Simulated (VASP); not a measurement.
A VASP calculation is set up with these files.

POSCAR:
```
TiC
1
    0.0000000000     2.1650000000     2.1650000000
    2.1650000000     0.0000000000     2.1650000000
    2.1650000000     2.1650000000     0.0000000000
Ti C
1 1
Direct
 -0.0161662818   0.0161662818   0.0392609700
  0.5000000000   0.5000000000   0.5000000000
```

File KPOINTS:
```
Automatic mesh
0
Gamma
11 11 11
0 0 0
```

### INCAR
```
SYSTEM = TiC
PREC = Accurate
ENCUT = 520
EDIFF = 1E-6
NELM = 100
ALGO = Normal
LREAL = .FALSE.
LASPH = .TRUE.
ISMEAR = 1
SIGMA = 0.1
GGA = PE
LMAXMIX = 4
LWAVE = .FALSE.
LCHARG = .FALSE.
ISIF = 2
IBRION = 2
NSW = 0
EDIFFG = -0.01
```

POTCAR, in this order: Ti_sv C (PBE.64 set). Program: vasp_std.

Output

File standard output:
```
 POSCAR found type information on POSCAR TiC
 POSCAR found :  2 types and       2 ions
 Reading from existing POTCAR
 Reading from existing POTCAR
 LDA part: xc-table for (Slater+PW92), standard interpolation
 POSCAR, INCAR and KPOINTS ok, starting setup
 WAVECAR not read
 entering main loop
       N       E                     dE             d eps       ncg     rms          rms(c)
DAV:   1     0.111512316229E+03    0.11151E+03   -0.79663E+03  8792   0.159E+03
DAV:   2    -0.140320423403E+02   -0.12554E+03   -0.11906E+03  9032   0.382E+02
DAV:   3    -0.237880349074E+02   -0.97560E+01   -0.93759E+01 11988   0.972E+01
DAV:   4    -0.242396549987E+02   -0.45162E+00   -0.45109E+00 11336   0.200E+01
DAV:   5    -0.242518477535E+02   -0.12193E-01   -0.12192E-01 12192   0.305E+00    0.189E+01
DAV:   6    -0.192598731240E+02    0.49920E+01   -0.31804E+01 10564   0.705E+01    0.709E+00
DAV:   7    -0.186681848829E+02    0.59169E+00   -0.46541E+00 10140   0.280E+01    0.496E+00
DAV:   8    -0.186333342320E+02    0.34851E-01   -0.16117E-01  9996   0.546E+00    0.285E+00
DAV:   9    -0.186371332907E+02   -0.37991E-02   -0.13426E-01  9700   0.455E+00    0.805E-01
DAV:  10    -0.186339957993E+02    0.31375E-02   -0.16145E-02 13004   0.181E+00    0.540E-01
DAV:  11    -0.186327009066E+02    0.12949E-02   -0.61163E-03  9540   0.124E+00    0.125E-01
DAV:  12    -0.186326912107E+02    0.96959E-05   -0.38329E-04 10252   0.281E-01    0.316E-02
DAV:  13    -0.186326790794E+02    0.12131E-04   -0.24966E-05 13096   0.752E-02    0.885E-03
DAV:  14    -0.186326779254E+02    0.11540E-05   -0.10941E-06  6716   0.108E-02    0.248E-03
DAV:  15    -0.186326778388E+02    0.86588E-07   -0.26440E-07  4816   0.648E-03
   1 F= -.18632678E+02 E0= -.18632692E+02  d E =0.434281E-04
```

OUTCAR:
```
------------------------ aborting loop because EDIFF is reached ----------------------------------------
  FORCE on cell =-STRESS in cart. coord.  units (eV):
  Direction    XX          YY          ZZ          XY          YZ          ZX
  --------------------------------------------------------------------------------------
  Total        0.6537821      0.2326737      0.1460433     -0.1336277      0.0000000      0.0000000
  in kB       51.6107172     18.3676742     11.5289136    -10.5488083      0.0000000      0.0000000
  external PRESSURE =      27.1691017 kB  Pullay stress =       0.0000000 kB
  volume of cell :       20.30
      direct lattice vectors                 reciprocal lattice vectors
     0.000000000  2.165000000  2.165000000    -0.230946882  0.230946882  0.230946882
     2.165000000  0.000000000  2.165000000     0.230946882 -0.230946882  0.230946882
     2.165000000  2.165000000  0.000000000     0.230946882  0.230946882 -0.230946882
 POSITION                                       TOTAL-FORCE (eV/Angst)
 -----------------------------------------------------------------------------------
      0.12000      2.21500      2.16500        -1.060047     -0.444858      0.000000
      2.16500      2.16500      2.16500         1.060047      0.444858      0.000000
 -----------------------------------------------------------------------------------
    total drift:                               -0.000137     -0.000040      0.000000
  FREE ENERGIE OF THE ION-ELECTRON SYSTEM (eV)
  ---------------------------------------------------
  free  energy   TOTEN  =       -18.6326778388 eV

  energy  without entropy=      -18.6327212669  energy(sigma->0) =      -18.63269231
```
(Selected blocks of OUTCAR.)

Problem. Read input and log: which fault does this run have?
A) NBANDS is too small to hold all electrons
B) SIGMA is far too large
C) MAGMOM holds more values than there are atoms
D) NSW = 0, so the ions never move

Solution. D, NSW = 0, so the ions never move. The run ends without an error. Against the sound run, the energy per atom (σ→0) increases by 0.038 eV/atom; the pressure rises by 1.95 GPa; the largest force goes up by 1.144 eV/Å.

To mend it, set NSW = 40.

The mended run (PBE GGA, plane waves, VASP's PBE PAW potentials (set 64)) converges, and its OSZICAR ends with
```
   3 F= -.18708790E+02 E0= -.18708744E+02  d E =-.761122E-01
```

The compound is TiC in the rock salt structure. The cell was not relaxed at this level, atoms are displaced from their ideal sites.
